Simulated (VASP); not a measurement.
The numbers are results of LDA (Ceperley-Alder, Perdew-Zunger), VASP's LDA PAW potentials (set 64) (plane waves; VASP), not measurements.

VASP input:

File POSCAR:
```
FeS2
1.0
  3.3198019465   0.0000000000   0.0000000000
  0.0000000000   4.3378557611   0.0000000000
  0.0000000000   0.0000000000   5.2998212549
Fe S
2 4
direct
  0.0000000000   0.0000000000   0.0000000000
  0.5000000000   0.5000000000   0.5000000000
  0.0000000000   0.2067471407   0.3743075474
  0.5000000000   0.7067471407   0.1256924526
  0.5000000000   0.2932528593   0.8743075474
  0.0000000000   0.7932528593   0.6256924526
```

**KPOINTS**
```
K-points
0
G
6 5 4
0 0 0
```

INCAR:
```
ALGO=Normal   # blocked Davidson
LASPH=.TRUE.
EDIFFG=-0.001   # ionic stop
LMAXMIX=4
PREC=Accurate
ENCUT=400
LREAL=.FALSE.
LWAVE=.FALSE.
NSW=30
SYSTEM=FeS2
LCHARG=.FALSE.
IBRION=1   # quasi-Newton
ISIF=2   # forces and stress, cell fixed
EDIFF=1E-8   # SCF stop (eV)
NELM=100   # most electronic steps
SIGMA=0.05
ISMEAR=0   # Gaussian
```

POTCAR, in this order: Fe S (LDA.64 set). Program: vasp_std.

The resulting files:

File OSZICAR:
```
       N       E                     dE             d eps       ncg     rms          rms(c)
DAV:   1     0.309735659449E+03    0.30974E+03   -0.15486E+04  1752   0.145E+03
DAV:   2    -0.188432799180E+01   -0.31162E+03   -0.30621E+03  1728   0.371E+02
DAV:   3    -0.435820033972E+02   -0.41698E+02   -0.40996E+02  2648   0.138E+02
DAV:   4    -0.452355288404E+02   -0.16535E+01   -0.16461E+01  2520   0.301E+01
DAV:   5    -0.452774385695E+02   -0.41910E-01   -0.41873E-01  2512   0.452E+00    0.292E+01
DAV:   6    -0.517112010830E+02   -0.64338E+01   -0.10552E+02  2704   0.140E+02    0.302E+01
DAV:   7    -0.419788376282E+02    0.97324E+01   -0.61844E+01  2680   0.146E+02    0.109E+01
DAV:   8    -0.422573289960E+02   -0.27849E+00   -0.61944E+00  1968   0.150E+01    0.515E+00
DAV:   9    -0.420582482483E+02    0.19908E+00   -0.79771E-01  2696   0.126E+01    0.173E+00
DAV:  10    -0.420501662468E+02    0.80820E-02   -0.12129E-01  2832   0.256E+00    0.566E-01
DAV:  11    -0.420489045539E+02    0.12617E-02   -0.58704E-03  2328   0.708E-01    0.216E-01
DAV:  12    -0.420486812400E+02    0.22331E-03   -0.73792E-04  2792   0.264E-01    0.103E-01
DAV:  13    -0.420486206851E+02    0.60555E-04   -0.21709E-04  2792   0.128E-01    0.292E-02
DAV:  14    -0.420486190451E+02    0.16399E-05   -0.10590E-05  2624   0.247E-02    0.115E-02
DAV:  15    -0.420486188542E+02    0.19087E-06   -0.10186E-06  2800   0.117E-02    0.297E-03
DAV:  16    -0.420486188526E+02    0.16757E-08   -0.82226E-08  2240   0.269E-03
   1 F= -.42048619E+02 E0= -.42048619E+02  d E =-.420486E+02
       N       E                     dE             d eps       ncg     rms          rms(c)
DAV:   1    -0.420486243544E+02   -0.55002E-05   -0.32734E-03  1880   0.307E-01    0.380E-02
DAV:   2    -0.420486561467E+02   -0.31792E-04   -0.35663E-04  2776   0.165E-01    0.152E-02
DAV:   3    -0.420486549047E+02    0.12420E-05   -0.54766E-06  2736   0.268E-02    0.119E-02
DAV:   4    -0.420486548410E+02    0.63743E-07   -0.66587E-06  2784   0.367E-02    0.919E-03
DAV:   5    -0.420486542024E+02    0.63856E-06   -0.33291E-06  2880   0.239E-02    0.250E-03
DAV:   6    -0.420486542268E+02   -0.24339E-07   -0.29753E-07  2160   0.368E-03    0.141E-03
DAV:   7    -0.420486542201E+02    0.67112E-08   -0.12611E-08  1472   0.165E-03
   2 F= -.42048654E+02 E0= -.42048654E+02  d E =-.353675E-04
       N       E                     dE             d eps       ncg     rms          rms(c)
DAV:   1    -0.420486544716E+02   -0.24484E-06   -0.12307E-04  1880   0.576E-02    0.943E-03
DAV:   2    -0.420486556130E+02   -0.11414E-05   -0.12437E-05  2816   0.306E-02    0.291E-03
DAV:   3    -0.420486555680E+02    0.45017E-07   -0.27411E-07  2816   0.587E-03    0.214E-03
DAV:   4    -0.420486555678E+02    0.26284E-09   -0.34969E-07  2664   0.845E-03    0.162E-03
DAV:   5    -0.420486555441E+02    0.23697E-07   -0.12611E-07  2472   0.502E-03    0.416E-04
DAV:   6    -0.420486555449E+02   -0.82218E-09   -0.95408E-09  1176   0.730E-04
   3 F= -.42048656E+02 E0= -.42048656E+02  d E =-.132484E-05
       N       E                     dE             d eps       ncg     rms          rms(c)
DAV:   1    -0.420486554243E+02    0.11981E-06   -0.31274E-05  1888   0.290E-02    0.480E-03
DAV:   2    -0.420486557026E+02   -0.27830E-06   -0.30586E-06  2776   0.149E-02    0.150E-03
DAV:   3    -0.420486556936E+02    0.89458E-08   -0.86074E-08  2536   0.364E-03
   4 F= -.42048656E+02 E0= -.42048656E+02  d E =-.148723E-06
```

### OUTCAR
```
------------------------ aborting loop because EDIFF is reached ----------------------------------------
  FORCE on cell =-STRESS in cart. coord.  units (eV):
  Direction    XX          YY          ZZ          XY          YZ          ZX
  --------------------------------------------------------------------------------------
  Total       -0.0013816     -0.1053588     -0.1358199      0.0000000      0.0000000      0.0000000
  in kB       -0.0290031     -2.2117337     -2.8511849      0.0000000      0.0000000      0.0000000
  external PRESSURE =      -1.6973072 kB  Pullay stress =       0.0000000 kB
  volume of cell :       76.32
      direct lattice vectors                 reciprocal lattice vectors
     3.319801947  0.000000000  0.000000000     0.301222789  0.000000000  0.000000000
     0.000000000  4.337855761  0.000000000     0.000000000  0.230528643  0.000000000
     0.000000000  0.000000000  5.299821255     0.000000000  0.000000000  0.188685609
  FREE ENERGIE OF THE ION-ELECTRON SYSTEM (eV)
  ---------------------------------------------------
  free  energy   TOTEN  =       -42.0486556936 eV

  energy  without entropy=      -42.0486556936  energy(sigma->0) =      -42.04865569

 reached required accuracy - stopping structural energy minimisation
```
(Selected blocks of OUTCAR.)

### CONTCAR
```
FeS2
   1.00000000000000
     3.3198019465000002    0.0000000000000000    0.0000000000000000
     0.0000000000000000    4.3378557611000002    0.0000000000000000
     0.0000000000000000    0.0000000000000000    5.2998212549000003
  Fe              S
     2     4
Direct
     0.0000000000000000    0.0000000000000000   -0.0000000000000000
     0.5000000000000000    0.5000000000000000    0.5000000000000000
     0.0000000000000000    0.2069835912142819    0.3743405820745101
     0.5000000000000000    0.7069835912142819    0.1256594179254899
     0.5000000000000000    0.2930164087857182    0.8743405820745103
     0.0000000000000000    0.7930164087857181    0.6256594179254897
```

The compound is FeS2 in the marcasite structure. This run relaxes the ions in a fixed cell. Symmetry was kept, so distortions that lower it aren't found. The start is the result of an earlier pass. The run is not spin-polarised, so no magnetic state was tried.
